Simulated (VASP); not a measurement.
Output of a VASP run:

### OSZICAR
```
       N       E                     dE             d eps       ncg     rms          rms(c)
DAV:   1     0.630627325704E+03    0.63063E+03   -0.35192E+04  1010   0.139E+03
DAV:   2    -0.396922331229E+02   -0.67032E+03   -0.65442E+03  1008   0.442E+02
DAV:   3    -0.721762518341E+02   -0.32484E+02   -0.31963E+02  1161   0.885E+01
DAV:   4    -0.728113620526E+02   -0.63511E+00   -0.63340E+00  1148   0.116E+01
DAV:   5    -0.728232845034E+02   -0.11922E-01   -0.11919E-01  1195   0.159E+00    0.355E+01
DAV:   6    -0.698899751363E+02    0.29333E+01   -0.23595E+01  1063   0.277E+01    0.759E+00
DAV:   7    -0.694244064377E+02    0.46557E+00   -0.30782E+00  1060   0.969E+00    0.776E+00
DAV:   8    -0.692983537231E+02    0.12605E+00   -0.43612E-01  1035   0.356E+00    0.744E-01
DAV:   9    -0.692966765841E+02    0.16771E-02   -0.17295E-02  1168   0.637E-01    0.467E-01
DAV:  10    -0.692959707194E+02    0.70586E-03   -0.26922E-03  1054   0.334E-01    0.132E-01
DAV:  11    -0.692959471292E+02    0.23590E-04   -0.27293E-04  1091   0.888E-02    0.573E-02
DAV:  12    -0.692959475809E+02   -0.45167E-06   -0.16295E-05  1086   0.230E-02    0.116E-02
DAV:  13    -0.692959451705E+02    0.24104E-05   -0.25575E-06   693   0.991E-03    0.449E-03
DAV:  14    -0.692959449795E+02    0.19102E-06   -0.26431E-07   542   0.287E-03
   1 F= -.69295945E+02 E0= -.69295936E+02  d E =-.692959E+02
       N       E                     dE             d eps       ncg     rms          rms(c)
DAV:   1    -0.692976570559E+02   -0.17119E-02   -0.49999E-02   985   0.202E+00    0.376E-01
DAV:   2    -0.692963256674E+02    0.13314E-02   -0.12427E-02   988   0.679E-01    0.108E-01
DAV:   3    -0.692961849829E+02    0.14068E-03   -0.73617E-04   997   0.156E-01    0.341E-02
DAV:   4    -0.692961765964E+02    0.83865E-05   -0.13773E-04  1015   0.470E-02    0.130E-02
DAV:   5    -0.692961768633E+02   -0.26689E-06   -0.75921E-06  1013   0.143E-02
   2 F= -.69296177E+02 E0= -.69296168E+02  d E =-.231884E-03
```

OUTCAR:
```
------------------------ aborting loop because EDIFF is reached ----------------------------------------
  FORCE on cell =-STRESS in cart. coord.  units (eV):
  Direction    XX          YY          ZZ          XY          YZ          ZX
  --------------------------------------------------------------------------------------
  Total        0.0799415      0.0799415      0.0799415      0.0000000      0.0000000      0.0000000
  in kB        1.2439918      1.2439918      1.2439918      0.0000000      0.0000000      0.0000000
  external PRESSURE =       1.2439918 kB  Pullay stress =       0.0000000 kB
  volume of cell :      102.96
      direct lattice vectors                 reciprocal lattice vectors
     4.686929907  0.000000000  0.000000000     0.213359282  0.000000000  0.000000000
    -0.000000000  4.686929907  0.000000000    -0.000000000  0.213359282  0.000000000
     0.000000000 -0.000000000  4.686929907     0.000000000  0.000000000  0.213359282
 POSITION                                       TOTAL-FORCE (eV/Angst)
 -----------------------------------------------------------------------------------
      0.75754      1.58592      3.10101        -0.007381      0.007381     -0.007381
      3.10101      0.75754      1.58592        -0.007381     -0.007381      0.007381
      3.92939      3.92939      3.92939         0.007381      0.007381      0.007381
      1.58592      3.10101      0.75754         0.007381     -0.007381     -0.007381
      4.07114      2.95925      1.72768        -0.011045      0.011045     -0.011045
      1.72768      4.07114      2.95925        -0.011045     -0.011045      0.011045
      0.61579      0.61579      0.61579         0.011045      0.011045      0.011045
      2.95925      1.72768      4.07114         0.011045     -0.011045     -0.011045
 -----------------------------------------------------------------------------------
    total drift:                                0.000000      0.000000      0.000000
  FREE ENERGIE OF THE ION-ELECTRON SYSTEM (eV)
  ---------------------------------------------------
  free  energy   TOTEN  =       -69.2961768633 eV

  energy  without entropy=      -69.2961584989  energy(sigma->0) =      -69.29616768

 reached required accuracy - stopping structural energy minimisation
```
(Selected blocks of OUTCAR.)

### POSCAR
```
RuSi
1
    4.6886946067    -0.0000000000     0.0000000000
    0.0000000000     4.6886946067     0.0000000000
   -0.0000000000    -0.0000000000     4.6886946067
Si Ru
4 4
Direct
  0.1618605321   0.3381394679   0.6618605321
  0.6618605321   0.1618605321   0.3381394679
  0.8381394679   0.8381394679   0.8381394679
  0.3381394679   0.6618605321   0.1618605321
  0.8687063547   0.6312936453   0.3687063547
  0.3687063547   0.8687063547   0.6312936453
  0.1312936453   0.1312936453   0.1312936453
  0.6312936453   0.3687063547   0.8687063547
```

Task: Reconstruct the remaining input files.

Result: One answer among several that fit: the input of the run itself, PBEsol GGA, plane waves, VASP's PBE PAW potentials (set 64).

### KPOINTS
```
Automatic mesh
0
Gamma
4 4 4
0 0 0
```

### INCAR
```
LMAXMIX=4   ! l cut-off of mixed one-centre charges
EDIFFG=-0.02   ! ionic stop
LREAL=.False.   ! projection in real space or not
ISMEAR=0   ! Gaussian
ISIF=3   ! ions, shape and volume
EDIFF=1E-6
NELM=100   ! most electronic steps
LWAVE=.False.
NSW=60
LASPH=.True.   ! aspherical one-centre terms
PREC=Accurate
ENCUT=400   ! plane-wave cut-off (eV)
GGA=PS   ! PBEsol
IBRION=2   ! conjugate gradients
SIGMA=0.05
LCHARG=.False.
SYSTEM=RuSi
ALGO=Normal   ! blocked Davidson
```

POTCAR, in this order: Si Ru_pv (PBE.64 set). Program: vasp_std.

The compound is RuSi in the B20 structure. This run relaxes it. Symmetry was kept, so distortions that lower it aren't found. The start is the result of an earlier pass.
